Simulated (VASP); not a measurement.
# Nb2B (P6/mmm) in VASP: further runs

Runs on Nb2B. Level: PBE. Tasks: relaxation of the atoms.

Everything below comes from runs of VASP 6.6.1. Logs are shortened: lines on timing, memory, paths and dates and some standing lists are left out, and cuts for length are marked.

## (1) The undisturbed crystal

The structure is hexagonal, space group P6/mmm (No. 191). Conventional cell: a = 4.408 Å, b = 4.408 Å, c = 2.669 Å, α = 90.00°, β = 90.00°, γ = 120.00°. Around Nb (site symmetry -6m2) lie 5 Nb at 2.54 to 2.67 Å and 6 B at 2.87 Å. Around B (site symmetry 6/mmm) lie 2 B at 2.67 Å and 12 Nb at 2.87 Å.

The cell was built by a generator and needn't be a form met in nature.

## (2) Relaxation of the atoms, PBE, 14.96 Å³/atom (strain = -0.04)

Input file INCAR:

```
SYSTEM = Nb2B
  PREC = Accurate
  ENCUT = 520
  EDIFF = 1E-6
  ISMEAR = -1
  SIGMA = 0.05
  LREAL = .FALSE.
  LASPH = .TRUE.
  NELM = 80
  ALGO = Normal
  ISIF = 2
  LWAVE = .FALSE.
  LCHARG = .FALSE.
  GGA = PE
  IBRION = 2
  NSW = 40
  EDIFFG = -0.005
```

Input file KPOINTS:

```
regular mesh
0
G
  7 7 10
  0 0 0
```

Input file POSCAR:

```
Nb2B
1.0
    4.4076000000     -0.0881520000      0.0000000000
   -2.2801420000      3.8611760000      0.0000000000
    0.0000000000      0.0000000000      2.6685500000
Nb B
2 1
Direct
    0.3333300000      0.6666700000      0.5000000000
    0.6666700000      0.3333300000      0.5000000000
    0.0000000000      0.0000000000      0.0000000000
```

Potentials or basis: VASP PAW PBE potentials, release 64 (Nb_sv, B).

Run with:

```sh
$ cat potpaw_PBE.64/Nb_sv/POTCAR potpaw_PBE.64/B/POTCAR > POTCAR
$ mpirun -np 1 vasp_std > vasp.out
```

OUTCAR:

```text
SYSTEM = Nb2B
   PREC = Accurate
   ENCUT = 520
   EDIFF = 1E-6
   ISMEAR = -1
   LREAL = .FALSE.
   LASPH = .TRUE.
   NELM = 80
   ISIF = 2
   GGA = PE
   IBRION = 2
   NSW = 40
   EDIFFG = -0.005

 ion  position               nearest neighbor table
   1  0.333  0.667  0.500-   2 2.50   2 2.55   2 2.59
   2  0.667  0.333  0.500-   1 2.50   1 2.55   1 2.59
   3  0.000  0.000  0.000-

  LATTYP: Found a simple monoclinic cell.
 ALAT       =     4.3314879252
 B/A-ratio  =     0.6160815974
 C/A-ratio  =     1.0177753022
 COS(beta)  =    -0.4736449181

  Lattice vectors:

 A1 = (   2.1274580000,   3.7730240000,   0.0000000000)
 A2 = (   0.0000000000,   0.0000000000,  -2.6685500000)
 A3 = (  -4.4076000000,   0.0881520000,   0.0000000000)

Analysis of symmetry for initial positions (statically):
=====================================================================
 Subroutine PRICEL returns:
 Original cell was already a primitive cell.

 Routine SETGRP: Setting up the symmetry group for a
 simple monoclinic supercell.

 Subroutine GETGRP returns: Found  4 space group operations
 (whereof  4 operations were pure point group operations)
 out of a pool of  4 trial point group operations.

The static configuration has the point symmetry C_2h.

Analysis of symmetry for dynamics (positions and initial velocities):
=====================================================================
 Subroutine PRICEL returns:
 Original cell was already a primitive cell.

 Routine SETGRP: Setting up the symmetry group for a
 simple monoclinic supercell.

 Subroutine GETGRP returns: Found  4 space group operations
 (whereof  4 operations were pure point group operations)
 out of a pool of  4 trial point group operations.

The dynamic configuration has the point symmetry C_2h.

 Subroutine INISYM returns: Found  4 space group operations
 (whereof  4 operations are pure point group operations),
 and found     1 'primitive' translations

----------------------------------------------------------------------------------------

                                     Primitive cell

  volume of cell :      44.8784

  direct lattice vectors                    reciprocal lattice vectors
     4.407600000 -0.088152000  0.000000000     0.229592469  0.135581344  0.000000000
    -2.280142000  3.861176000  0.000000000     0.005241676  0.262083823  0.000000000
     0.000000000  0.000000000  2.668550000     0.000000000  0.000000000  0.374735343

  length of vectors
     4.408481432  4.484164096  2.668550000     0.266636462  0.262136234  0.374735343

  position of ions in fractional coordinates (direct lattice)
     0.333330000  0.666670000  0.500000000
     0.666670000  0.333330000  0.500000000
     0.000000000  0.000000000  0.000000000

  ion indices of the primitive-cell ions
   primitive index   ion index
                 1           1
                 2           2
                 3           3

----------------------------------------------------------------------------------------

 KPOINTS: regular mesh

Automatic generation of k-mesh.
 Grid dimensions read from file:
 generate k-points for:    7    7   10

 Generating k-lattice:

  Cartesian coordinates                     Fractional coordinates (reciprocal lattice)
     0.032798924  0.019368763  0.000000000     0.142857143  0.000000000  0.000000000
     0.000748811  0.037440546  0.000000000     0.000000000  0.142857143  0.000000000
     0.000000000  0.000000000  0.037473534     0.000000000  0.000000000  0.100000000

  Length of vectors
     0.038090923  0.037448033  0.037473534

  Shift w.r.t. Gamma in fractional coordinates (k-lattice)
     0.000000000  0.000000000  0.000000000

 Subroutine IBZKPT returns following result:
 ===========================================

 Found    150 irreducible k-points:

 Following reciprocal coordinates:
            Coordinates               Weight
  0.000000  0.000000  0.000000      1.000000
  0.142857 -0.000000  0.000000      2.000000
  0.285714 -0.000000  0.000000      2.000000
  0.428571 -0.000000  0.000000      2.000000
  0.000000  0.142857  0.000000      2.000000
  0.142857  0.142857  0.000000      2.000000
[... 16 lines left out ...]
 -0.428571  0.428571  0.000000      2.000000
 -0.285714  0.428571  0.000000      2.000000
 [... further k-points ...]
   k-points           NKPTS =    150   k-points in BZ     NKDIM =    150   number of bands    NBANDS=     18
   number of dos      NEDOS =    301   number of ions     NIONS =      3
   total plane-waves  NPLWV =  25920
   dimension x,y,z NGX =    36 NGY =   36 NGZ =   20
   dimension x,y,z NGXF=    72 NGYF=   72 NGZF=   40
   ions per type =               2   1
   NGX,Y,Z   is equivalent  to a cutoff of  13.58, 13.35, 12.46 a.u.
   NGXF,Y,Z  is equivalent  to a cutoff of  27.15, 26.69, 24.92 a.u.
 SYSTEM =  Nb2B
   PREC   = accura    normal or accurate (medium, high low for compatibility)
   ISTART =      0    job   : 0-new  1-cont  2-samecut
   ICHARG =      2    charge: 1-file 2-atom 10-const
   ISPIN  =      1    spin polarized calculation?
   LNONCOLLINEAR =      F non collinear calculations
   LSORBIT =      F    spin-orbit coupling
   LASPH  =      T    aspherical Exc in radial PAW
   ENCUT  =  520.0 eV  38.22 Ry    6.18 a.u.   8.20  8.34  4.96*2*pi/ulx,y,z
   NELM   =     80;   NELMIN=  2; NELMDL= -5     # of ELM steps
   EDIFF  = 0.1E-05   stopping-criterion for ELM
   LREAL  =      F    real-space projection
   EDIFFG = -.5E-02   stopping-criterion for IOM
   NSW    =     40    number of steps for IOM
   IBRION =      2    ionic relax: 0-MD 1-quasi-New 2-CG
   NFREE  =      1    steps in history (QN), initial steepest desc. (CG)
   ISIF   =      2    stress and relaxation
   ISYM   =      2    0-nonsym 1-usesym 2-fastsym
   POTIM  = 0.5000    time-step for ionic-motion
   TEBEG  =    0.0;   TEEND  =   0.0 temperature during run
   PSTRESS=    0.0 pullay stress
   NELECT =      29.0000    total number of electrons
   NUPDOWN=      -1.0000    fix difference up-down
   EMIN   =  10.00;   EMAX   =-10.00  energy-range for DOS
   EFERMI =   0.00;   METHOD = LEGACY
   ISMEAR =    -1;   SIGMA  =   0.05  broadening in eV -4-tet -1-fermi 0-gaus
   EFERMI_NEDOS =   21; number of points for ismear=-14 and -15
   IALGO  =     38    algorithm
   IMIX   =      4    mixing-type and parameters
     AMIX     =   0.40;   BMIX     =  1.00
     AMIX_MAG =   1.60;   BMIX_MAG =  1.00
  volume/ion in A,a.u.               =      14.96       100.95
  Fermi-wavevector in a.u.,A,eV,Ry     =   1.415343  2.674611 27.255137  2.003196
  Thomas-Fermi vector in A             =   2.536791
   LORBIT       =      0    0 simple, 1 ext, 2 COOP (PROOUT), +10 PAW based schemes
   GGA     = PE    functional components
   LHFCALC =     F    Hartree Fock is set to
   AEXX    =    0.0000 exact exchange contribution
   IVDW    =     0    specifies the selected vdW correction
   LEPSILON=     F    determine dielectric tensor
   LRPA    =     F    only Hartree local field effects (RPA)
 conjugate gradient relaxation of ions
 non-spin polarized calculation
  energy-cutoff  :      520.00
  volume of cell :       44.88
 maximum number of plane-waves:      1228
 NGX is ok and might be reduce to    36
   NGX = 17   NGY = 17   NGZ =  9

--------------------------------------- Ionic step        1  -------------------------------------------

 number of electron      29.0000000 magnetization

 Free energy of the ion-electron system (eV)
  ---------------------------------------------------
  ext. energy  EPLUGINS =         0.00000000
  ---------------------------------------------------
  free energy    TOTEN  =       -24.27522797 eV

  energy without entropy =      -24.26032375  energy(sigma->0) =      -24.26777586

------------------------ aborting loop because EDIFF is reached ----------------------------------------

  FORCE on cell =-STRESS in cart. coord.  units (eV):
  Direction    XX          YY          ZZ          XY          YZ          ZX
  --------------------------------------------------------------------------------------
  -------------------------------------------------------------------------------------
  Total       -0.0269157     -0.0879692      0.1223660      1.0753019      0.0000000      0.0000000
  in kB       -0.9609023     -3.1405365      4.3685175     38.3887248      0.0000000      0.0000000
  external PRESSURE =       0.0890262 kB  Pullay stress =       0.0000000 kB
[... 133 lines left out ...]
  energy  without entropy=      -24.2873254119  energy(sigma->0) =      -24.29431762

--------------------------------------- Ionic step        5  -------------------------------------------

 number of electron      29.0000002 magnetization

 Free energy of the ion-electron system (eV)
  ---------------------------------------------------
  ext. energy  EPLUGINS =         0.00000000
  ---------------------------------------------------
  free energy    TOTEN  =       -24.30144153 eV

  energy without entropy =      -24.28760329  energy(sigma->0) =      -24.29452241

 E-fermi :  10.4671     XC(G=0): -12.2078

 val. band max:       10.4667968525   @ k =   0.0000   0.1429   0.5000
 cond. band min:      10.4808743892   @ k =  -0.2857   0.4286   0.2000
 fundamental gap:      0.0140775367
 Fermi energy:        10.4671376441

 k-point     1 :       0.0000    0.0000    0.0000
  band No.  band energies     occupation
      1     -44.5057      2.00000
      2     -43.9577      2.00000
      3     -21.2647      2.00000
      4     -21.0803      2.00000
      5     -19.7078      2.00000
      6     -19.6932      2.00000
[... 10 lines left out ...]
     17      12.4656      0.00000
     18      12.7341      0.00000
[... 466 lines left out ...]
      2     -44.1142      2.00000
      3     -21.2654      2.00000
      4     -20.8516      2.00000
      5     -19.9713      2.00000
      6     -19.6079      2.00000
[... 10 lines left out ...]
     17      12.7597      0.00000
     18      12.9273      0.00000

 [... further k-points ...]

------------------------ aborting loop because EDIFF is reached ----------------------------------------

  FORCE on cell =-STRESS in cart. coord.  units (eV):
  Direction    XX          YY          ZZ          XY          YZ          ZX
  --------------------------------------------------------------------------------------
  -------------------------------------------------------------------------------------
  Total        0.0230058     -0.2429136      0.0727864     -0.1542815      0.0000000      0.0000000
  in kB        0.8213174     -8.6721171      2.5985043     -5.5079142      0.0000000      0.0000000
  external PRESSURE =      -1.7507652 kB  Pullay stress =       0.0000000 kB
[... 18 lines left out ...]
  FREE ENERGIE OF THE ION-ELECTRON SYSTEM (eV)
  ---------------------------------------------------
  free  energy   TOTEN  =       -24.3014415319 eV

  energy  without entropy=      -24.2876032860  energy(sigma->0) =      -24.29452241

 reached required accuracy - stopping structural energy minimisation
```

Run time: 1.8 min. Hardware: 1 thread of Intel Xeon 6975P-C (Granite Rapids), shared host; peak memory 0.25 GiB.

Results:

```
Free energy                  : -24.3014 eV
Energy gained by relaxing    : 8.7 meV/atom
Ionic steps                  : 5
Pressure after relaxing      : -0.2 GPa
Largest force after relaxing : 0.004 eV/Å
Band gap on the k mesh       : none (metal or under the smearing width)
```

## (3) Relaxation of the atoms, PBE, 14.96 Å³/atom (strain = -0.02)

INCAR is that of step 2.

KPOINTS is that of step 2.

Input file POSCAR:

```
Nb2B
1.0
    4.4076000000     -0.0440760000      0.0000000000
   -2.2419710000      3.8391380000      0.0000000000
    0.0000000000      0.0000000000      2.6685500000
Nb B
2 1
Direct
    0.3333300000      0.6666700000      0.5000000000
    0.6666700000      0.3333300000      0.5000000000
    0.0000000000      0.0000000000      0.0000000000
```

Potentials or basis: VASP PAW PBE potentials, release 64 (Nb_sv, B).

Run with:

```sh
$ cat potpaw_PBE.64/Nb_sv/POTCAR potpaw_PBE.64/B/POTCAR > POTCAR
$ mpirun -np 1 vasp_std > vasp.out
```

It took 2.1 min on 1 thread of Intel Xeon 6975P-C (Granite Rapids), shared host; peak memory 0.25 GiB.

The run converged. Its results:

| Item | Value |
| --- | --- |
| Free energy | -24.2985 eV |
| Energy gained by relaxing | 2.3 meV/atom |
| Ionic steps | 8 |
| Pressure after relaxing | -0.2 GPa |
| Band gap on the k mesh | none (metal or under the smearing width) |

## (4) The reference run

An earlier run on the cell as given: functional PBE; potentials or basis VASP PAW PBE potentials, release 64 (Nb_sv, B); cutoff 520 eV; k mesh 7 × 7 × 10; occupations fermi-dirac, width 0.05 eV; no spin polarisation.

- Pressure: -0.1 GPa
- Band gap on the k mesh: none (metal or under the smearing width)
